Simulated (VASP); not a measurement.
These are PBEsol GGA, VASP's PBE PAW potentials (set 64) (plane waves; VASP) values and carry that method's errors.

The input files of a VASP run:

POSCAR:
```
FeO
2.611110
  1.0000000827   0.0000000000   0.0000000000
  0.0000000000   1.0000000827   0.0000000000
  0.0000000000   0.0000000000   1.0000000827
Fe O
1 1
Direct
  0.0000000000   0.0000000000   0.0000000000
  0.5000000000   0.5000000000   0.5000000000
```

### INCAR
```
SYSTEM = FeO
PREC = Accurate; ENCUT = 520; LREAL = .FALSE.
LASPH = .TRUE.; ICHARG = 11
EDIFF = 1E-7; NELM = 100; ALGO = Normal
LMAXMIX = 4
ISMEAR = 0; SIGMA = 0.05
GGA = PS
MAGMOM = 3.5 0.4
ISPIN = 2
LWAVE = .FALSE.; LCHARG = .FALSE.; LORBIT = 11
```

### KPOINTS
```
k-points along high-symmetry lines
15
Line-mode
Reciprocal
  0.000000   0.000000   0.000000 ! GAMMA
  0.000000   0.500000   0.000000 ! X

  0.000000   0.500000   0.000000 ! X
  0.500000   0.500000   0.000000 ! M

  0.500000   0.500000   0.000000 ! M
  0.000000   0.000000   0.000000 ! GAMMA

  0.000000   0.000000   0.000000 ! GAMMA
  0.500000   0.500000   0.500000 ! R

  0.500000   0.500000   0.500000 ! R
  0.000000   0.500000   0.000000 ! X

  0.500000   0.500000   0.500000 ! R
  0.500000   0.500000   0.000000 ! M
```

POTCAR, in this order: Fe O (PBE.64 set). Program: vasp_std. Read from the step before: CHGCAR.

The run wrote:

File OUTCAR:
```
 ion  position               nearest neighbor table
   1  0.000  0.000  0.000-   2 2.26   2 2.26   2 2.26   2 2.26   2 2.26   2 2.26   2 2.26   2 2.26
  LATTYP: Found a simple cubic cell.
 ALAT       =     2.6111102159
 Subroutine PRICEL returns:
 Original cell was already a primitive cell.
 Subroutine GETGRP returns: Found 48 space group operations
The static configuration has the point symmetry O_h .
The dynamic configuration has the point symmetry O_h .
The overall configuration has the point symmetry O_h .
 Subroutine INISYM returns: Found 48 space group operations
   k-points           NKPTS =     90   k-points in BZ     NKDIM =     90   number of bands    NBANDS=     13
   number of dos      NEDOS =    301   number of ions     NIONS =      2
   total plane-waves  NPLWV =   8000
   dimension x,y,z NGX =    20 NGY =   20 NGZ =   20
   dimension x,y,z NGXF=    40 NGYF=   40 NGZF=   40
   ions per type =               1   1
   PREC   = accura    normal or accurate (medium, high low for compatibility)
   ISTART =      0    job   : 0-new  1-cont  2-samecut
   ICHARG =     11    charge: 1-file 2-atom 10-const
   ISPIN  =      2    spin polarized calculation?
   LNONCOLLINEAR =      F non collinear calculations
   LSORBIT =      F    spin-orbit coupling
   INIWAV =      1    electr: 0-lowe 1-rand  2-diag
   ENCUT  =  520.0 eV  38.22 Ry    6.18 a.u.   4.85  4.85  4.85*2*pi/ulx,y,z
   NELM   =    100;   NELMIN=  2; NELMDL= -5     # of ELM steps
   EDIFF  = 0.1E-06   stopping-criterion for ELM
   LREAL  =      F    real-space projection
   NLSPLINE    = F    spline interpolate recip. space projectors
   LMAXMIX     =    4 max onsite mixed and CHGCAR
   VOSKOWN=      0    Vosko Wilk Nusair interpolation
   EDIFFG = 0.1E-05   stopping-criterion for IOM
   NSW    =      0    number of steps for IOM
   NBLOCK =      1;   KBLOCK =      1    inner block; outer block
   IBRION =     -1    ionic relax: 0-MD 1-quasi-New 2-CG
   NFREE  =      0    steps in history (QN), initial steepest desc. (CG)
   ISIF   =      2    stress and relaxation
   ISYM   =      2    0-nonsym 1-usesym 2-fastsym
   TEIN   =    0.0    initial temperature
   TEBEG  =    0.0;   TEEND  =   0.0 temperature during run
...
```

File OSZICAR:
```
       N       E                     dE             d eps       ncg     rms          rms(c)
DAV:   1     0.689559016227E+02    0.68956E+02   -0.72564E+03  4901   0.131E+03
DAV:   2    -0.986538423634E+01   -0.78821E+02   -0.68818E+02  4860   0.246E+02
DAV:   3    -0.145895891124E+02   -0.47242E+01   -0.44728E+01  5360   0.662E+01
DAV:   4    -0.146338647882E+02   -0.44276E-01   -0.44186E-01  5235   0.611E+00
DAV:   5    -0.146341926913E+02   -0.32790E-03   -0.32789E-03  5490   0.559E-01
DAV:   6    -0.146341972488E+02   -0.45575E-05   -0.45569E-05  5360   0.603E-02
DAV:   7    -0.146341973338E+02   -0.84985E-07   -0.85580E-07  5430   0.825E-03
   1 F= -.14634197E+02 E0= -.14633798E+02  d E =-.799243E-03  mag=     4.0000
```

OUTCAR:
```



 magnetization (x)

# of ion       s       p       d       tot
------------------------------------------
    1        0.001   0.020   3.496   3.517
    2        0.022   0.357   0.000   0.379
--------------------------------------------------
tot          0.023   0.377   3.496   3.897
```
(Selected blocks of OUTCAR.)

**OUTCAR**
```
 val. band max:        6.3971636537   @ k =   0.5000   0.5000   0.5000

 cond. band min:       6.5362432205   @ k =   0.2857   0.5000   0.2857



 spin component 1

 k-point     1 :       0.0000    0.0000    0.0000
  band No.  band energies     occupation
      1     -13.9791      1.00000
      2       1.9049      1.00000
      3       1.9049      1.00000
      4       3.5854      1.00000
      5       3.5854      1.00000
      6       3.5854      1.00000
      7       4.0589      1.00000
      8       4.0589      1.00000
      9       4.0589      1.00000
     10       7.2332      0.00000
     11      21.7239      0.00000
     12      21.7239      0.00000
     13      26.5431      0.00000

 k-point     2 :       0.0000    0.0357    0.0000
  band No.  band energies     occupation
      1     -13.9651      1.00000
      2       1.8727      1.00000
      3       1.9096      1.00000
      4       3.4822      1.00000
      5       3.4822      1.00000
      6       3.5250      1.00000
      7       4.0601      1.00000
      8       4.1659      1.00000
      9       4.1660      1.00000
     10       7.3348      0.00000
     11      21.6491      0.00000
     12      21.7281      0.00000
     13      26.5223      0.00000

 k-point     3 :       0.0000    0.0714    0.0000
  band No.  band energies     occupation
      1     -13.9237      1.00000
      2       1.7551      1.00000
      3       1.9236      1.00000
      4       3.2848      1.00000
      5       3.2848      1.00000
      6       3.3969      1.00000
      7       4.0634      1.00000
      8       4.3747      1.00000
      9       4.3747      1.00000
     10       7.6078      0.00000
     11      21.4301      0.00000
     12      21.7408      0.00000
     13      26.4481      0.00000

 k-point     4 :       0.0000    0.1071    0.0000
  band No.  band energies     occupation
      1     -13.8557      1.00000
      2       1.5102      1.00000
...
```

The cell is a metal: band 6 of spin component 2 goes from filled to empty along Γ–X. The printed band edges are only the highest filled and lowest empty levels at the sampled k-points, and their difference is no band gap. The density is held fixed in this step, so its total energy and stress have no physical meaning. The moments were started parallel, and other spin orders were not tried in this run.

The structure was generated: FeO was put into the CsCl type type (Pm-3m), which need not be its known phase. It was relaxed first.
